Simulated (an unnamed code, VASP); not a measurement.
# SnTeSe in two plane-wave programs, part 2 of 2

Wanted: the spread between two codes on one cell, functional and k mesh. The cell is taken from a series of runs on this material, whose earlier steps may have relaxed, scaled, displaced or heated it; both programs get it as it stands.

VASP 6.6.1 and the unnamed code.

So far: Starting point; the unnamed code: zone-centre phonons, PBE.

**3. VASP: zone-centre phonons, PBE**

Level of this step: PBE; plane waves and PAW (Sn_d, Se, Te) (VASP).

The same cell, functional, mesh and smearing now go to VASP, with its own data sets.

Lines of VASP's logs that name or quote its potential files are left out.

Input file INCAR:

```
SYSTEM = SnTeSe
PREC = Accurate
ENCUT = 500
EDIFF = 1E-08
NELM = 120
ISMEAR = 1
SIGMA = 0.2
LREAL = .FALSE.
ALGO = Normal
GGA = PE
NBANDS = 19
LORBIT = 11
LWAVE = .FALSE.
LCHARG = .FALSE.
ISIF = 2
IBRION = 8
LASPH = .TRUE.
GGA_COMPAT = .FALSE.
NELMDL = -8
KPAR = 2
```

Input file POSCAR:

```
SnTeSe
1.0
    3.9926122787      0.0000000000      0.0000000000
   -1.9963061393      3.5268577340      0.0000000000
    0.0000000000      0.0000000000     30.0000000000
Sn Se Te
1 1 1
Direct
    0.9986612829      0.9973225658      0.3351623644
    0.3326703762      0.6653407525      0.3868838517
    0.6686683408      0.3373366817      0.2746204504
```

Input file KPOINTS:

```
Automatic mesh
0
Gamma
12 12 1
0 0 0
```

Potentials, in the order of the species: Sn_d, Se and Te (PBE family, release 64).

Run with:

```console
$ mpirun -np 2 vasp_std
```

Numbers of over 12 decimals in the logs are rounded to 6 here.

The log of the run:

```text
[banner, memory and clock lines left out]
running    2 mpi-ranks, on    1 nodes
 distrk:  each k-point on    1 cores,    2 groups
 distr:  one band on    1 cores,    1 groups

 POSCAR found type information on POSCAR SnSeTe
 POSCAR found :  3 types and       3 ions
 LDA part: xc-table for (Slater+PW92), standard interpolation
 POSCAR, INCAR and KPOINTS ok, starting setup
 FFT: planning ... GRIDC
 FFT: planning ... GRID_SOFT
 FFT: planning ... GRID
 WAVECAR not read
 entering main loop
       N       E                     dE             d eps       ncg     rms          rms(c)
DAV:   1     0.165261776329E+03    0.16526E+03   -0.99523E+03  1978   0.965E+02
DAV:   2     0.686006660140E+01   -0.15840E+03   -0.15516E+03  2220   0.208E+02
DAV:   3    -0.106682195192E+02   -0.17528E+02   -0.17461E+02  2108   0.803E+01
DAV:   4    -0.111889689933E+02   -0.52075E+00   -0.51949E+00  2276   0.165E+01
DAV:   5    -0.112014547508E+02   -0.12486E-01   -0.12485E-01  2431   0.239E+00
DAV:   6    -0.112016013910E+02   -0.14664E-03   -0.14664E-03  2336   0.236E-01
DAV:   7    -0.112016068847E+02   -0.54937E-05   -0.54937E-05  2494   0.407E-02
DAV:   8    -0.112016069770E+02   -0.92240E-07   -0.92221E-07  2407   0.527E-03    0.562E+00
DAV:   9    -0.110155766769E+02    0.18603E+00   -0.60368E-01  2128   0.629E+00    0.343E+00
DAV:  10    -0.110116844160E+02    0.38923E-02   -0.27510E-01  1786   0.315E+00    0.819E-01
DAV:  11    -0.110060524589E+02    0.56320E-02   -0.56027E-02  2077   0.137E+00    0.304E-01
DAV:  12    -0.110053517031E+02    0.70076E-03   -0.43126E-03  2031   0.517E-01    0.208E-01
DAV:  13    -0.110053871926E+02   -0.35490E-04   -0.14760E-03  1947   0.189E-01    0.757E-02
DAV:  14    -0.110053735058E+02    0.13687E-04   -0.44392E-04  2087   0.102E-01    0.283E-02
[...]
DAV:  24    -0.110055799195E+02   -0.17410E-05   -0.50116E-08  1745   0.587E-04    0.155E-04
DAV:  25    -0.110055806194E+02   -0.69993E-06   -0.39230E-09  1776   0.245E-04    0.175E-04
DAV:  26    -0.110055811051E+02   -0.48571E-06   -0.32552E-09  1476   0.174E-04    0.534E-05
DAV:  27    -0.110055813191E+02   -0.21394E-06   -0.15090E-10  1809   0.119E-04    0.630E-05
DAV:  28    -0.110055814098E+02   -0.90705E-07    0.66303E-10  1601   0.770E-05    0.167E-05
DAV:  29    -0.110055814440E+02   -0.34238E-07    0.11140E-09  1780   0.410E-05    0.174E-05
DAV:  30    -0.110055814547E+02   -0.10737E-07    0.12300E-09  1668   0.234E-05    0.530E-06
DAV:  31    -0.110055814598E+02   -0.50236E-08    0.12578E-09  1474   0.160E-05
   1 F= -.11005581E+02 E0= -.11005401E+02  d E =-.541267E-03
 Linear response reoptimize wavefunctions to high precision
DAV:   1    -0.110055814614E+02   -0.15866E-08    0.12723E-09  1755   0.851E-06
DAV:   2    -0.110055814614E+02   -0.30923E-10    0.12749E-09  1129   0.377E-06
DAV:   3    -0.110055814614E+02    0.27285E-10    0.12730E-09  1186   0.229E-06
 Linear response DOF=           9
 Linear response progress:
  Degree of freedom:   1/  9
       N       E                     dE             d eps       ncg     rms          rms(c)
RMM:   1    -0.209957629360E+00   -0.20996E+00    0.61657E-01  3328   0.125E+01
RMM:   2    -0.215379520816E+00   -0.54219E-02   -0.14435E-02  5099   0.865E-01    0.775E-02
RMM:   3    -0.215289767038E+00    0.89754E-04   -0.12298E-03  5565   0.241E-01    0.406E-02
RMM:   4    -0.215075007095E+00    0.21476E-03   -0.12219E-04  5745   0.774E-02    0.199E-02
RMM:   5    -0.214958077375E+00    0.11693E-03   -0.20813E-05  5525   0.326E-02    0.515E-03
RMM:   6    -0.214957786212E+00    0.29116E-06   -0.26079E-06  6212   0.125E-02    0.271E-03
RMM:   7    -0.214966438537E+00   -0.86523E-05   -0.47202E-07  6025   0.488E-03    0.273E-04
RMM:   8    -0.214966086184E+00    0.35235E-06   -0.13810E-07  6322   0.195E-03    0.267E-04
RMM:   9    -0.214967696406E+00   -0.16102E-05   -0.18448E-08  6041   0.862E-04    0.365E-05
RMM:  10    -0.214967771870E+00   -0.75463E-07    0.14543E-08  6580   0.392E-04    0.169E-05
RMM:  11    -0.214967719849E+00    0.52021E-07   -0.14627E-08  6331   0.188E-04    0.135E-05
RMM:  12    -0.214967705179E+00    0.14669E-07   -0.36817E-10  6312   0.992E-05    0.538E-06
[...]
RMM:  14    -0.237142100066E+00   -0.15060E-06    0.29710E-08  3457   0.111E-04    0.151E-05
RMM:  15    -0.237142161721E+00   -0.61656E-07    0.27370E-08  3556   0.604E-05    0.814E-06
RMM:  16    -0.237142104726E+00    0.56995E-07    0.24053E-08  3565   0.345E-05    0.789E-06
RMM:  17    -0.237142198853E+00   -0.94127E-07   -0.43758E-09  3335   0.302E-05    0.408E-06
RMM:  18    -0.237142196102E+00    0.27506E-08   -0.32129E-09  3620   0.145E-05    0.346E-06
 first order change of Fermi-energy   0.12291E+01
 force on displaced ion       1 direction 3 :   0.000   0.131 -10.384
 Linear response progress:
  Degree of freedom:   4/  9
       N       E                     dE             d eps       ncg     rms          rms(c)
RMM:   1    -0.803748220839E-01   -0.80375E-01    0.82717E-02  6423   0.136E+00
RMM:   2    -0.796374214413E-01    0.73740E-03   -0.26858E-03  4763   0.265E-01    0.845E-02
RMM:   3    -0.798262310104E-01   -0.18881E-03   -0.18603E-04  5374   0.769E-02    0.443E-02
RMM:   4    -0.800990163546E-01   -0.27279E-03   -0.54123E-05  5444   0.427E-02    0.716E-03
[...]
RMM:  14    -0.804257298359E-01    0.55416E-09   -0.66014E-09  3005   0.112E-05    0.162E-06
 first order change of Fermi-energy  -0.70492E-02
 force on displaced ion       2 direction 2 :  -0.000  -2.008   0.166
 Linear response progress:
  Degree of freedom:   6/  9
       N       E                     dE             d eps       ncg     rms          rms(c)
RMM:   1    -0.111375570745E+00   -0.11138E+00    0.82918E-02  3699   0.140E+00
RMM:   2    -0.109876945301E+00    0.14986E-02   -0.25003E-03  2933   0.240E-01    0.794E-02
RMM:   3    -0.109652449031E+00    0.22450E-03   -0.24074E-04  3176   0.818E-02    0.412E-02
RMM:   4    -0.109612151900E+00    0.40297E-04   -0.57105E-05  3028   0.386E-02    0.250E-02
RMM:   5    -0.109590569660E+00    0.21582E-04   -0.31579E-05  3174   0.307E-02    0.862E-03
RMM:   6    -0.109586485656E+00    0.40840E-05   -0.24981E-06  3325   0.986E-03    0.381E-03
RMM:   7    -0.109585440684E+00    0.10450E-05   -0.45301E-07  3147   0.371E-03    0.903E-04
RMM:   8    -0.109587502206E+00   -0.20615E-05   -0.35783E-08  3087   0.142E-03    0.380E-04
RMM:   9    -0.109589104767E+00   -0.16026E-05   -0.34836E-08  3310   0.822E-04    0.170E-04
RMM:  10    -0.109590537967E+00   -0.14332E-05   -0.48335E-08  3230   0.593E-04    0.856E-05
RMM:  11    -0.109592007917E+00   -0.14700E-05   -0.20215E-07  3143   0.454E-04    0.601E-05
RMM:  12    -0.109592771716E+00   -0.76380E-06   -0.15142E-08  3268   0.287E-04    0.289E-05
RMM:  13    -0.109592757375E+00    0.14341E-07    0.17840E-07  3593   0.102E-04    0.179E-05
RMM:  14    -0.109592759851E+00   -0.24768E-08   -0.20253E-08  3261   0.900E-05    0.104E-05
 first order change of Fermi-energy  -0.24610E+00
 force on displaced ion       2 direction 3 :   0.000   0.166  -7.126
 Linear response progress:
  Degree of freedom:   7/  9
       N       E                     dE             d eps       ncg     rms          rms(c)
RMM:   1    -0.437608646465E-01   -0.43761E-01    0.31032E-02  6327   0.881E-01
RMM:   2    -0.435265837768E-01    0.23428E-03   -0.19983E-03  5007   0.232E-01    0.603E-02
RMM:   3    -0.436472523036E-01   -0.12067E-03   -0.13807E-04  5473   0.687E-02    0.407E-02
RMM:   4    -0.437755851826E-01   -0.12833E-03   -0.20474E-05  5561   0.280E-02    0.127E-02
RMM:   5    -0.438285208211E-01   -0.52936E-04   -0.23021E-06  5873   0.102E-02    0.294E-03
RMM:   6    -0.438292937311E-01   -0.77291E-06    0.84167E-08  5611   0.360E-03    0.465E-04
RMM:   7    -0.438309595170E-01   -0.16658E-05    0.11016E-07  5879   0.983E-04    0.230E-04
RMM:   8    -0.438315902457E-01   -0.63073E-06    0.18314E-07  5604   0.362E-04    0.405E-05
RMM:   9    -0.438316221881E-01   -0.31942E-07    0.13465E-07  6328   0.113E-04    0.188E-05
RMM:  10    -0.438315880510E-01    0.34137E-07   -0.60425E-08  5740   0.418E-05    0.655E-06
RMM:  11    -0.438316032913E-01   -0.15240E-07   -0.43819E-08  6067   0.148E-05    0.420E-06
RMM:  12    -0.438316273721E-01   -0.24081E-07   -0.24076E-09  5776   0.592E-06    0.102E-06
RMM:  13    -0.438316305538E-01   -0.31816E-08    0.93002E-09  4723   0.298E-06    0.343E-07
 first order change of Fermi-energy   0.67521E-05
 force on displaced ion       3 direction 1 :  -1.709   0.001  -0.001
 Linear response progress:
  Degree of freedom:   8/  9
       N       E                     dE             d eps       ncg     rms          rms(c)
RMM:   1    -0.441674288108E-01   -0.44167E-01    0.32609E-02  3666   0.893E-01
RMM:   2    -0.439093743620E-01    0.25805E-03   -0.20919E-03  2915   0.234E-01    0.625E-02
RMM:   3    -0.440226623465E-01   -0.11329E-03   -0.13931E-04  3203   0.688E-02    0.418E-02
RMM:   4    -0.441494416160E-01   -0.12678E-03   -0.20266E-05  3222   0.282E-02    0.126E-02
RMM:   5    -0.442005605126E-01   -0.51119E-04   -0.23578E-06  3371   0.102E-02    0.305E-03
RMM:   6    -0.442006486597E-01   -0.88147E-07   -0.16124E-07  3275   0.322E-03    0.124E-03
RMM:   7    -0.442021864530E-01   -0.15378E-05   -0.86437E-08  3286   0.144E-03    0.358E-04
RMM:   8    -0.442033661315E-01   -0.11797E-05   -0.54180E-08  3358   0.477E-04    0.130E-04
RMM:   9    -0.442037948126E-01   -0.42868E-06   -0.31956E-08  3316   0.210E-04    0.277E-05
RMM:  10    -0.442037863243E-01    0.84883E-08    0.19399E-07  3498   0.740E-05    0.125E-05
RMM:  11    -0.442037929003E-01   -0.65760E-08   -0.27391E-08  3502   0.317E-05    0.569E-06
 first order change of Fermi-energy   0.96413E-01
 force on displaced ion       3 direction 2 :  -0.000  -1.991  -0.089
 Linear response progress:
  Degree of freedom:   9/  9
       N       E                     dE             d eps       ncg     rms          rms(c)
RMM:   1    -0.751138132622E-01   -0.75114E-01    0.45821E-02  3699   0.993E-01
RMM:   2    -0.745493035028E-01    0.56451E-03   -0.20932E-03  3104   0.220E-01    0.894E-02
RMM:   3    -0.743884522493E-01    0.16085E-03   -0.20769E-04  3050   0.754E-02    0.585E-02
RMM:   4    -0.744368742949E-01   -0.48422E-04   -0.48647E-05  3011   0.346E-02    0.334E-02
RMM:   5    -0.744212249514E-01    0.15649E-04   -0.13068E-05  3173   0.205E-02    0.109E-02
RMM:   6    -0.744207452690E-01    0.47968E-06   -0.11305E-06  3075   0.692E-03    0.715E-03
RMM:   7    -0.744200382371E-01    0.70703E-06   -0.46862E-07  3175   0.411E-03    0.157E-03
RMM:   8    -0.744209885942E-01   -0.95036E-06   -0.10982E-07  3289   0.123E-03    0.500E-04
RMM:   9    -0.744232589430E-01   -0.22703E-05    0.41448E-08  3267   0.815E-04    0.338E-04
RMM:  10    -0.744242825982E-01   -0.10237E-05    0.22834E-07  3495   0.348E-04    0.186E-04
RMM:  11    -0.744258637025E-01   -0.15811E-05   -0.31047E-07  3313   0.489E-04    0.116E-04
RMM:  12    -0.744258652910E-01   -0.15885E-08   -0.36342E-07  3493   0.138E-04    0.433E-05
RMM:  13    -0.744262073769E-01   -0.34209E-06   -0.46607E-08  3335   0.191E-04    0.212E-05
RMM:  14    -0.744262332233E-01   -0.25846E-07    0.15590E-07  3253   0.731E-05    0.227E-05
RMM:  15    -0.744262164338E-01    0.16790E-07   -0.11465E-07  3339   0.864E-05    0.155E-05
RMM:  16    -0.744262392513E-01   -0.22818E-07    0.11573E-07  3274   0.272E-05    0.910E-06
RMM:  17    -0.744262644658E-01   -0.25214E-07   -0.49408E-08  3266   0.348E-05    0.382E-06
RMM:  18    -0.744262776583E-01   -0.13192E-07    0.44443E-08  3258   0.146E-05    0.203E-06
RMM:  19    -0.744262783731E-01   -0.71484E-09    0.58594E-09  3037   0.119E-05    0.263E-06
 first order change of Fermi-energy  -0.98377E+00
 force on displaced ion       3 direction 3 :  -0.000  -0.089  -5.218
 Linear response finished
```

OUTCAR, selected parts (step 3):

```text
ion  position               nearest neighbor table
   1  0.999  0.997  0.335-   2 2.79   2 2.79   2 2.82   3 2.95   3 2.95   3 2.95
   2  0.333  0.665  0.387-   1 2.79   1 2.79   1 2.82
   3  0.669  0.337  0.275-   1 2.95   1 2.95   1 2.95

  LATTYP: Found a base centered orthorhombic cell.
 ALAT       =     3.9926122787
 B/A-ratio  =     1.7666918237
 C/A-ratio  =     7.5138776084

 Subroutine GETGRP returns: Found  2 space group operations
 (whereof  2 operations were pure point group operations)

The static configuration has the point symmetry C_1h.

 Found     43 irreducible k-points:

   k-points           NKPTS =     43   k-points in BZ     NKDIM =     43   number of bands    NBANDS=     19

   dimension x,y,z NGX =    30 NGY =   30 NGZ =  224
   dimension x,y,z NGXF=    60 NGYF=   60 NGZF=  448

   ENCUT  =  500.0 eV  36.75 Ry    6.06 a.u.   7.28  7.39 54.70*2*pi/ulx,y,z

   NELECT =      26.0000    total number of electrons

 k-points in reciprocal lattice and weights: Automatic mesh
   0.00000000  0.00000000  0.00000000       0.007
   0.08333333  0.00000000  0.00000000       0.028
   0.16666667  0.00000000  0.00000000       0.028
   0.25000000  0.00000000  0.00000000       0.028
   0.33333333  0.00000000  0.00000000       0.028
   0.41666667  0.00000000  0.00000000       0.028
   0.50000000  0.00000000  0.00000000       0.014
   0.00000000  0.08333333  0.00000000       0.014
   0.08333333  0.08333333  0.00000000       0.028
[...]
0.16666667  0.41666667  0.00000000       0.014
   0.00000000  0.50000000  0.00000000       0.007

 average (electrostatic) potential at core
       1-110.3674       2 -61.1458       3 -97.0350

  Total       -0.3233301     -0.6189213      0.0279080     -0.0000000     -0.0007903     -0.0000000
  in kB       -1.2262820     -2.3473598      0.1058457     -0.0000000     -0.0029974     -0.0000000
  external PRESSURE =      -1.1559320 kB  Pullay stress =       0.0000000 kB

  energy-cutoff  :      500.00
  volume of cell :      422.44
      direct lattice vectors                 reciprocal lattice vectors
     3.992612279  0.000000000  0.000000000     0.250462587  0.141769257  0.000000000
    -1.996306139  3.526857734  0.000000000     0.000000000  0.283538514  0.000000000
     0.000000000  0.000000000 30.000000000     0.000000000  0.000000000  0.033333333

 POSITION                                       TOTAL-FORCE (eV/Angst)
 -----------------------------------------------------------------------------------
      1.99631      3.51741     10.05487        -0.000000     -0.000084     -0.007212
     -0.00000      2.34656     11.60652        -0.000000     -0.000390      0.015677
      1.99631      1.18974      8.23861         0.000000      0.000473     -0.008464
 -----------------------------------------------------------------------------------
    total drift:                                0.000000     -0.000091     -0.000491

 Eigenvectors and eigenvalues of the dynamical matrix
 ----------------------------------------------------

   1 f  =    6.158533 THz    38.695205 2PiTHz  205.426552 cm-1    25.469635 meV
             X         Y         Z           dx          dy          dz
      1.996306  3.517415 10.054871     0.000000    0.017020   -0.717046
     -0.000000  2.346562 11.606516    -0.000000   -0.026754    0.678160
      1.996306  1.189738  8.238614     0.000000    0.004999    0.157837

   2 f  =    3.942385 THz    24.770738 2PiTHz  131.503820 cm-1    16.304388 meV
             X         Y         Z           dx          dy          dz
      1.996306  3.517415 10.054871     0.000000    0.028747    0.347431
     -0.000000  2.346562 11.606516    -0.000000   -0.007820    0.544035
      1.996306  1.189738  8.238614    -0.000000   -0.022258   -0.762846

   3 f  =    3.432884 THz    21.569444 2PiTHz  114.508672 cm-1    14.197259 meV
             X         Y         Z           dx          dy          dz
      1.996306  3.517415 10.054871    -0.723226   -0.000000   -0.000000
     -0.000000  2.346562 11.606516     0.666054    0.000000    0.000000
      1.996306  1.189738  8.238614     0.182526    0.000000   -0.000000

   4 f  =    3.265651 THz    20.518693 2PiTHz  108.930407 cm-1    13.505643 meV
             X         Y         Z           dx          dy          dz
      1.996306  3.517415 10.054871    -0.000000    0.751290    0.008315
     -0.000000  2.346562 11.606516     0.000000   -0.610258   -0.036812
      1.996306  1.189738  8.238614     0.000000   -0.247693    0.019329

   5 f  =    2.399381 THz    15.075755 2PiTHz   80.034734 cm-1     9.923038 meV
             X         Y         Z           dx          dy          dz
      1.996306  3.517415 10.054871     0.000000    0.259766   -0.018011
     -0.000000  2.346562 11.606516     0.000000    0.620297    0.000385
      1.996306  1.189738  8.238614    -0.000000   -0.739686    0.017085

   6 f  =    2.231456 THz    14.020654 2PiTHz   74.433373 cm-1     9.228558 meV
             X         Y         Z           dx          dy          dz
      1.996306  3.517415 10.054871    -0.325421    0.000000   -0.000000
     -0.000000  2.346562 11.606516    -0.561787    0.000000    0.000000
      1.996306  1.189738  8.238614     0.760589   -0.000000    0.000000

   7 f/i=    0.002217 THz     0.013928 2PiTHz    0.073941 cm-1     0.009167 meV
             X         Y         Z           dx          dy          dz
      1.996306  3.517415 10.054871    -0.000000   -0.233731    0.556761
     -0.000000  2.346562 11.606516    -0.000000   -0.190962    0.454325
      1.996306  1.189738  8.238614    -0.000000   -0.242197    0.577797

   8 f/i=    0.007479 THz     0.046989 2PiTHz    0.249458 cm-1     0.030929 meV
             X         Y         Z           dx          dy          dz
      1.996306  3.517415 10.054871     0.000000   -0.558873   -0.234007
     -0.000000  2.346562 11.606516     0.000000   -0.453402   -0.190677
      1.996306  1.189738  8.238614     0.000000   -0.576483   -0.242153

   9 f/i=    0.020263 THz     0.127319 2PiTHz    0.675915 cm-1     0.083803 meV
             X         Y         Z           dx          dy          dz
      1.996306  3.517415 10.054871     0.609135    0.000000    0.000000
     -0.000000  2.346562 11.606516     0.490680    0.000000    0.000000
      1.996306  1.189738  8.238614     0.623047    0.000000    0.000000

 ELASTIC MODULI CONTR FROM IONIC RELAXATION (kBar)
 Direction    XX          YY          ZZ          XY          YZ          ZX
 --------------------------------------------------------------------------------
 XX         -47.7856    -25.5861    -71.2900     -0.0000     10.0025      0.0000
 YY         -25.5861    -38.9525    -66.9192     -0.0000     -6.0382     -0.0000
 ZZ         -71.2900    -66.9192   -148.9386     -0.0000      0.1595      0.0000
 XY          -0.0000     -0.0000     -0.0000     -1.7561     -0.0000      2.2537
 YZ          10.0025     -6.0382      0.1595     -0.0000    -23.5825     -0.0000
 ZX           0.0000     -0.0000      0.0000      2.2537     -0.0000    -59.9787
 --------------------------------------------------------------------------------
```

Energies printed during the response cycles are not total energies of the cell.

**4. Side by side**

Known differences besides the potentials themselves: the unnamed code cuts the interaction across the vacuum, VASP repeats the sheet without a dipole correction; the data sets hold 46 valence electrons in the unnamed code (on its PAW soft_1 files) and 26 in VASP; the cutoff is 420 eV in the unnamed code and 500 eV in VASP. Total energies have different zeros and are not compared.

Compared:

| quantity | unnamed code | VASP | difference |
| --- | --- | --- | --- |
| optical mode 1 (cm⁻¹) | 74.5 | 74.4 | +0.04 % |
| optical mode 2 (cm⁻¹) | 80.0 | 80.0 | -0.09 % |
| optical mode 3 (cm⁻¹) | 109.1 | 108.9 | +0.12 % |
| optical mode 4 (cm⁻¹) | 115.1 | 114.5 | +0.49 % |
| optical mode 5 (cm⁻¹) | 131.2 | 131.5 | -0.25 % |
| optical mode 6 (cm⁻¹) | 205.0 | 205.4 | -0.20 % |

Modes are paired by rising frequency, not by their patterns, so a pair may set unlike modes beside each other; they are those without the splitting of longitudinal modes. Where the cell holds vacuum, a pressure given here is an average over it and none of the material.

**5. What came out**

- r.m.s. difference of the optical zone-centre modes, each program's sorted by frequency (zone-centre phonons, PBE): 0.32 cm⁻¹

**Reading.** The r.m.s. difference of the optical zone-centre modes, each program's sorted by frequency is 0.32 cm⁻¹ (zone-centre phonons, PBE). The data sets hold unlike numbers of valence electrons (46 in the unnamed code and 26 in VASP), so part of the differences may come from the potentials. Such differences can come from data sets, numerical settings and the points named under the comparisons, not from the functional's error against experiment.

[Lines on the potential files, build, host, timing and source positions are cut from VASP's logs without a mark.]

[Logs are printed without paths, hosts, clocks, repeated set-up lines and the standing remarks that a program may print on its own settings, such as how far it seeks lower states.]

[Hosts, paths, dates, database ids (printed as entryN), source tags and the programs' standing remarks are cut or masked in the printed files.]

[VASP runs that did not converge can be left out without a line of their own.]
